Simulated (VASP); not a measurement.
Computed with PBE GGA, VASP's PBE PAW potentials (set 64) (plane waves; VASP).

VASP input:

### INCAR
```
ALGO = Normal
ISIF = 2   ! forces and stress, cell fixed
ENCUT = 480   ! plane-wave cut-off (eV)
LASPH = .TRUE.
SIGMA = 0.1   ! width (eV)
LCHARG = .FALSE.
LREAL = .FALSE.   ! projection in real space or not
SYSTEM = Ge
NELM = 100
LMAXMIX = 4
ISMEAR = 1
LWAVE = .FALSE.
PREC = Accurate
GGA = PE   ! PBE
EDIFF = 1E-7   ! SCF stop (eV)
```

**POSCAR**
```
Ge
1
    0.0000000000     2.8311975528     2.8743122363
    2.8743122363     0.0000000000     2.8743122363
    2.8743122363     2.8311975528     0.0000000000
Ge
2
Direct
  0.0000000000   0.0000000000   0.0000000000
  0.2500000000   0.2500000000   0.2500000000
```

### KPOINTS
```
Automatic mesh
0
G
  10 10 10
0 0 0
```

POTCAR, in this order: Ge_d (PBE.64 set). Program: vasp_std.

The resulting files:

OSZICAR:
```
       N       E                     dE             d eps       ncg     rms          rms(c)
DAV:   1     0.159196294832E+03    0.15920E+03   -0.14807E+04  3724   0.400E+03
DAV:   2     0.112411074512E+02   -0.14796E+03   -0.14558E+03  3688   0.520E+02
DAV:   3    -0.846719238617E+01   -0.19708E+02   -0.19506E+02  4020   0.143E+02
DAV:   4    -0.909452437228E+01   -0.62733E+00   -0.62615E+00  4272   0.294E+01
DAV:   5    -0.910504133310E+01   -0.10517E-01   -0.10515E-01  4112   0.395E+00    0.307E+00
DAV:   6    -0.905529937484E+01    0.49742E-01   -0.21621E-02  4024   0.168E+00    0.184E+00
DAV:   7    -0.902571299020E+01    0.29586E-01   -0.53471E-02  3818   0.235E+00    0.156E-01
DAV:   8    -0.902745793807E+01   -0.17449E-02   -0.69846E-03  4290   0.131E+00    0.580E-02
DAV:   9    -0.902745405983E+01    0.38782E-05   -0.25826E-04  4730   0.319E-01    0.196E-02
DAV:  10    -0.902748698791E+01   -0.32928E-04   -0.11936E-04  3994   0.168E-01    0.572E-03
DAV:  11    -0.902748839753E+01   -0.14096E-05   -0.12025E-05  4654   0.660E-02    0.210E-03
DAV:  12    -0.902748866906E+01   -0.27154E-06   -0.76867E-07  3952   0.121E-02    0.197E-04
DAV:  13    -0.902748861651E+01    0.52550E-07   -0.28617E-08  2394   0.246E-03
   1 F= -.90274886E+01 E0= -.90275208E+01  d E =0.966008E-04
```

File OUTCAR:
```
------------------------ aborting loop because EDIFF is reached ----------------------------------------
  FORCE on cell =-STRESS in cart. coord.  units (eV):
  Direction    XX          YY          ZZ          XY          YZ          ZX
  --------------------------------------------------------------------------------------
  Total        0.2428424      0.5325341      0.2428424      0.0000000      0.0000000      0.0000000
  in kB        8.3170068     18.2385353      8.3170068      0.0000000      0.0000000      0.0000000
  external PRESSURE =      11.6241830 kB  Pullay stress =       0.0000000 kB
  volume of cell :       46.78
      direct lattice vectors                 reciprocal lattice vectors
     0.000000000  2.831197553  2.874312236    -0.173954657  0.176603713  0.173954657
     2.874312236  0.000000000  2.874312236     0.173954657 -0.176603713  0.173954657
     2.874312236  2.831197553  0.000000000     0.173954657  0.176603713 -0.173954657
 POSITION                                       TOTAL-FORCE (eV/Angst)
 -----------------------------------------------------------------------------------
      0.00000      0.00000      0.00000        -0.000000      0.000000     -0.000000
      1.43716      1.41560      1.43716         0.000000      0.000000      0.000000
 -----------------------------------------------------------------------------------
    total drift:                                0.000000      0.000000      0.000000
  FREE ENERGIE OF THE ION-ELECTRON SYSTEM (eV)
  ---------------------------------------------------
  free  energy   TOTEN  =        -9.0274886165 eV

  energy  without entropy=       -9.0275852173  energy(sigma->0) =       -9.02752082
```
(Selected blocks of OUTCAR.)

OUTCAR:
```
 val. band max:        4.6422080341   @ k =   0.0000   0.0000   0.0000

 cond. band min:       4.7547981435   @ k =   0.0000   0.0000   0.0000


 Fermi energy:         4.6980704760

 k-point     1 :       0.0000    0.0000    0.0000
  band No.  band energies     occupation
      1     -20.0945      2.00000
      2     -20.0914      2.00000
      3     -20.0914      2.00000
      4     -20.0591      2.00000
      5     -20.0584      2.00000
      6     -19.8675      2.00000
      7     -19.8675      2.00000
      8     -19.8612      2.00000
      9     -19.8568      2.00000
     10     -19.8525      2.00000
     11      -7.8470      2.00000
     12       4.4168      2.00051
     13       4.6422      1.80123
     14       4.6422      1.80117
     15       4.7548      0.19042
     16       7.1714      0.00000
     17       7.2453      0.00000
     18       7.2453      0.00000

 k-point     2 :       0.1000    0.0000    0.0000
  band No.  band energies     occupation
      1     -20.0989      2.00000
      2     -20.0966      2.00000
      3     -20.0908      2.00000
      4     -20.0518      2.00000
      5     -20.0513      2.00000
      6     -19.8748      2.00000
      7     -19.8744      2.00000
      8     -19.8663      2.00000
      9     -19.8473      2.00000
     10     -19.8467      2.00000
     11      -7.7287      2.00000
     12       2.7463      2.00000
     13       4.4198      2.00060
     14       4.5000      2.01700
     15       5.5472     -0.00000
     16       7.4855      0.00000
     17       7.5378      0.00000
     18       7.7609      0.00000

 k-point     3 :       0.2000    0.0000    0.0000
  band No.  band energies     occupation
      1     -20.1071      2.00000
      2     -20.1046      2.00000
      3     -20.0870      2.00000
      4     -20.0387      2.00000
      5     -20.0385      2.00000
      6     -19.8864      2.00000
      7     -19.8847      2.00000
      8     -19.8712      2.00000
      9     -19.8392      2.00000
...
```

The compound is Ge in the diamond structure. This cell was strained or had an atom moved on purpose.
